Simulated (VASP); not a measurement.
# AsP in VASP: a series of runs, part 2 of 2

VASP 6.6.1.

## (4) Single point, PBE+D3(BJ) (biaxial strain +0.040, atoms relaxed)

File INCAR:

```
PREC = Accurate ; ENCUT = 520
EDIFF = 1E-6 ; ISMEAR = 0
SIGMA = 0.02 ; LREAL = False
LASPH = True ; NELM = 100
ALGO = Normal ; ISIF = 2
LWAVE = False ; LCHARG = False
LDIPOL = True ; IDIPOL = 3
DIPOL = 0.5 0.5 0.500 ; GGA = PE
IVDW = 12 ; NBANDS = 12
```

File KPOINTS:

```
Automatic mesh
0
Gamma
  9 9 1
```

File POSCAR:

```
AsP
1.0
    3.5606682449      0.0000000000      0.0000000000
   -1.7803341224      3.0836291546      0.0000000000
    0.0000000000      0.0000000000     28.0000000000
P As
1 1
Direct
    0.3333333333      0.6666666667      0.5230567746
    0.6666666667      0.3333333333      0.4769432254
```

Potentials or basis: VASP PAW PBE potentials, release 64 (P, As).

Command:

```console
> cat potpaw_PBE.64/P/POTCAR potpaw_PBE.64/As/POTCAR > POTCAR
> mpirun -np 1 vasp_std > vasp.out
```

OUTCAR:

```text
PREC = Accurate
   ENCUT = 520
   EDIFF = 1E-6
   ISMEAR = 0
   LREAL = False
   LASPH = True
   NELM = 100
   ISIF = 2
   GGA = PE
   IVDW = 12
 IVDW          = 12

 ion  position               nearest neighbor table
   1  0.333  0.667  0.523-   2 2.43   2 2.43   2 2.43
   2  0.667  0.333  0.477-   1 2.43   1 2.43   1 2.43

  LATTYP: Found a hexagonal cell.
 ALAT       =     3.5606682449
 C/A-ratio  =     7.8636924516

  Lattice vectors:

 A1 = (   3.5606682449,   0.0000000000,   0.0000000000)
 A2 = (  -1.7803341224,   3.0836291546,   0.0000000000)
 A3 = (   0.0000000000,   0.0000000000,  28.0000000000)

Analysis of symmetry for initial positions (statically):
=====================================================================
 Subroutine PRICEL returns:
 Original cell was already a primitive cell.

 Routine SETGRP: Setting up the symmetry group for a
 hexagonal supercell.

 Subroutine GETGRP returns: Found  6 space group operations
 (whereof  6 operations were pure point group operations)
 out of a pool of 24 trial point group operations.

The static configuration has the point symmetry C_3v.

Analysis of symmetry for dynamics (positions and initial velocities):
=====================================================================
 Subroutine PRICEL returns:
 Original cell was already a primitive cell.

 Routine SETGRP: Setting up the symmetry group for a
 hexagonal supercell.

 Subroutine GETGRP returns: Found  6 space group operations
 (whereof  6 operations were pure point group operations)
 out of a pool of 24 trial point group operations.

The dynamic configuration has the point symmetry C_3v.

 Subroutine INISYM returns: Found  6 space group operations
 (whereof  6 operations are pure point group operations),
 and found     1 'primitive' translations

----------------------------------------------------------------------------------------

                                     Primitive cell

  volume of cell :     307.4339

[... 111 lines left out ...]
 NGX is ok and might be reduce to    28
   NGX = 13   NGY = 13   NGZ =105

 number of electron      10.0000001 magnetization

 dipolmoment           0.000000      0.000000      0.029559 electrons x Angstroem

 Free energy of the ion-electron system (eV)
  ---------------------------------------------------
  ext. energy  EPLUGINS =         0.00000000
  ---------------------------------------------------
  free energy    TOTEN  =        -9.89817183 eV

  energy without entropy =       -9.89817183  energy(sigma->0) =       -9.89817183

 E-fermi :  -4.2953     XC(G=0):  -1.8389

 val. band max:       -4.4080744988   @ k =   0.1111   0.1111   0.0000
 cond. band min:      -2.6460543974   @ k =   0.3333  -0.0000   0.0000
 fundamental gap:      1.7620201014
 Fermi energy:        -4.2952733293

 k-point     1 :       0.0000    0.0000    0.0000
  band No.  band energies     occupation
      1     -17.6913      2.00000
      2     -10.8376      2.00000
      3      -4.7446      2.00000
      4      -4.7446      2.00000
      5      -4.5425      2.00000
      6      -2.3822      0.00000
      7      -0.9748      0.00000
      8      -0.9748      0.00000
      9       0.7065      0.00000
     10       1.2233      0.00000
     11       1.4348      0.00000
     12       1.8272      0.00000
[... 151 lines left out ...]
 k-point    12 :       0.3333    0.3333    0.0000
  band No.  band energies     occupation
      1     -14.3487      2.00000
      2     -13.7562      2.00000
      3      -8.9057      2.00000
      4      -6.1455      2.00000
      5      -6.1062      2.00000
      6      -2.0324      0.00000
      7       0.5399      0.00000
      8       0.5956      0.00000
      9       3.7493      0.00000
     10       4.1615      0.00000
     11       4.6247      0.00000
     12       5.0556      0.00000

------------------------ aborting loop because EDIFF is reached ----------------------------------------

 vacuum level on the upper side and lower side of the slab       (xc-potential included)         0.232        -0.246

 Edisp (eV)   -0.39012

 E8    (eV) :    -0.1688

  FORCE on cell =-STRESS in cart. coord.  units (eV):
  Direction    XX          YY          ZZ          XY          YZ          ZX
  --------------------------------------------------------------------------------------
  -------------------------------------------------------------------------------------
  Total      -1.71253    -1.71253     0.03298    -0.00000     0.00000    -0.00000
  in kB      -8.92477    -8.92477     0.17185    -0.00000     0.00000    -0.00000
  external pressure =       -5.89 kB  Pullay stress =        0.00 kB

 VOLUME and BASIS-vectors are now :
 -----------------------------------------------------------------------------
  energy-cutoff  :      520.00
  volume of cell :      307.43
      direct lattice vectors                 reciprocal lattice vectors
     3.560668245  0.000000000  0.000000000     0.280846159  0.162146605  0.000000000
    -1.780334122  3.083629155  0.000000000     0.000000000  0.324293211  0.000000000
     0.000000000  0.000000000 28.000000000     0.000000000  0.000000000  0.035714286

 POSITION                                       TOTAL-FORCE (eV/Angst)
 -----------------------------------------------------------------------------------
     -0.00000      2.05575     14.64559         0.000000      0.000000      0.028882
      1.78033      1.02788     13.35441        -0.000000     -0.000000     -0.028882
 -----------------------------------------------------------------------------------
    total drift:                                0.000000     -0.000000     -0.000258

  FREE ENERGIE OF THE ION-ELECTRON SYSTEM (eV)
  ---------------------------------------------------
  free  energy   TOTEN  =       -10.2882901671 eV

  energy  without entropy=      -10.2882901671  energy(sigma->0) =      -10.28829017

 vacuum level on the upper side and lower side of the slab         1.644         1.157
```

OSZICAR:

```text
N       E                     dE             d eps       ncg     rms          rms(c)
DAV:   1     0.611674278113E+02    0.61167E+02   -0.26209E+03   288   0.513E+02
DAV:   2    -0.337559104154E+01   -0.64543E+02   -0.56064E+02   472   0.867E+01
DAV:   3    -0.991051053890E+01   -0.65349E+01   -0.65221E+01   432   0.374E+01
[... 13 lines left out ...]
DAV:  17    -0.989816078191E+01   -0.65520E-05   -0.13830E-07   384   0.154E-03    0.506E-04
DAV:  18    -0.989816760461E+01   -0.68227E-05   -0.11806E-07   380   0.103E-03    0.284E-04
DAV:  19    -0.989816939726E+01   -0.17927E-05   -0.44008E-08   348   0.474E-04    0.249E-04
DAV:  20    -0.989817141523E+01   -0.20180E-05   -0.47342E-08   328   0.502E-04    0.116E-04
DAV:  21    -0.989817183119E+01   -0.41596E-06   -0.36337E-09   284   0.178E-04
   1 F= -.10288290E+02 E0= -.10288290E+02  d E =-.127968E-16
```

stdout:

```text
POSCAR found type information on POSCAR P As
 POSCAR found :  2 types and       2 ions
 scaLAPACK will be used
 LDA part: xc-table for (Slater+PW92), standard interpolation
 POSCAR, INCAR and KPOINTS ok, starting setup
 FFT: planning ... GRIDC
 FFT: planning ... GRID_SOFT
 FFT: planning ... GRID
 WAVECAR not read
 entering main loop
```

Wall time 42 s (1 thread of Intel Xeon 6975P-C (Granite Rapids), shared host); peak memory 0.42 GiB.

What came out:

```
Free energy                : -10.2883 eV
Largest force              : 0.029 eV/Å
Band gap on the k mesh     : 1.76 eV, indirect (least direct gap 2.03 eV)
Dispersion energy per atom : -0.195 eV
```

Forces in eV/Å, atoms in the order of the input:
```
P    0.000  0.000  0.029
As   0.000  0.000 -0.029
```

Levels at points of the mesh, in eV from the valence-band top:
| k point | band 2 | band 3 | band 4 | band 5 | band 6 | band 7 | band 8 | band 9 |
| --- | --- | --- | --- | --- | --- | --- | --- | --- |
| (0.00, 0.00, 0.00) | -6.43 | -0.34 | -0.34 | -0.13 | 2.03 | 3.43 | 3.43 | 5.11 |

## (5) Relaxation of the atoms, PBE+D3(BJ) (biaxial strain +0.040, atoms relaxed)

File INCAR:

```
SYSTEM = AsP
PREC = Accurate
ENCUT = 520
EDIFF = 1E-7
ISMEAR = 0
SIGMA = 0.02
LREAL = .False.
LASPH = .True.
NELM = 100
ALGO = Normal
ISIF = 2
LWAVE = .False.
LCHARG = .False.
LDIPOL = .True.
IDIPOL = 3
DIPOL = 0.5 0.5 0.500
GGA = PE
IVDW = 12
IBRION = 2
NSW = 60
EDIFFG = -0.01
```

File KPOINTS:

```
Automatic mesh
0
Gamma
  9 9 1
  0 0 0
```

File POSCAR:

```
AsP
1.0
    3.5606682449      0.0000000000      0.0000000000
   -1.7803341224      3.0836291546      0.0000000000
    0.0000000000      0.0000000000     28.0000000000
P As
1 1
Direct
    0.3333333333      0.6666666667      0.5236412171
    0.6666666667      0.3333333333      0.4763587829
```

Command:

```console
> cat potpaw_PBE.64/P/POTCAR potpaw_PBE.64/As/POTCAR > POTCAR
> mpirun -np 1 vasp_std > vasp.out
```

Wall time 75 s (1 thread of Intel Xeon 6975P-C (Granite Rapids), shared host); peak memory 0.46 GiB.

It converged, with:

| Property | Result |
| --- | --- |
| Free energy | -10.2883 eV |
| Energy gained by relaxing | 3.0 meV/atom |
| Ionic steps | 3 |
| Band gap on the k mesh | 1.77 eV, indirect (least direct gap 2.03 eV) |
| Dispersion energy per atom | -0.195 eV |

Step by step:
```
step  energy change (eV)  largest force (eV/Å)  pressure (GPa)
   1              0.0000                0.3962           -0.74
   2             -0.0057                0.1014           -0.56
   3             -0.0061                0.0008           -0.60
```

Final structure:
```yaml
crystal:
  lattice:
    - [3.56067, 0.00000, 0.00000]
    - [-1.78033, 3.08363, 0.00000]
    - [0.00000, 0.00000, 28.00000]
  atoms:
    - { symbol: P, position: [0.33333, 0.66667, 0.52309] }
    - { symbol: As, position: [0.66667, 0.33333, 0.47691] }
```

Levels at points of the mesh, in eV from the valence-band top:
```csv
k point,band 1,band 2,band 3,band 4,band 5,band 6,band 7,band 8,band 9
"(0.00, 0.00, 0.00)",-13.27,-6.43,-0.32,-0.32,-0.14,2.04,3.44,3.44,5.10
```

## (6) Summary

```csv
task,cell,gap on the mesh (eV),largest force (eV/Å)
single point,as given,1.77,0.03
single point,"biaxial strain +0.040, atoms relaxed",1.76,0.03
relaxation of the atoms,"atoms relaxed from: biaxial strain +0.040, atoms relaxed",1.77,-
```

Alike in all rows: level PBE+D3(BJ); potentials or basis VASP PAW PBE potentials, release 64 (P, As); no spin polarisation; k mesh 9 × 9 × 1; cutoff (eV) 520; smearing gaussian 0.02 eV.

Absolute energies hang on the potentials; compare differences alone.
